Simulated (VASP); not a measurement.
Cost and result of VASP (PAW) for the lattice constant a of SrF₂ (fluorite). Static lattice. The cost counts the five points of the equation of state, all on the same mesh and cut-off. With PBE it took about 60 core-seconds. Costs are core time on shared hosts, one run each; read them as rough ratios.

```json
[
 {"level": "PBEsol", "k-mesh": "7×7×7", "cut-off (eV)": "520", "lattice constant a (Å)": "___", "cost over PBE": "___"},
 {"level": "PBE", "k-mesh": "7×7×7", "cut-off (eV)": "520", "lattice constant a (Å)": "5.873", "cost over PBE": "reference"},
 {"level": "SCAN", "k-mesh": "7×7×7", "cut-off (eV)": "520", "lattice constant a (Å)": "___", "cost over PBE": "___"}
]
```

### Question
Some entries are withheld; supply them.

### Answer

- PBEsol, lattice constant a (Å): 5.775
- PBEsol, cost over PBE: within a factor of 2
- SCAN, lattice constant a (Å): 5.789
- SCAN, cost over PBE: about 7 times

Left out are levels that failed, ran on another kind of processor or have no fit band path; at most nine are shown.

The compound is SrF2 in the fluorite structure.
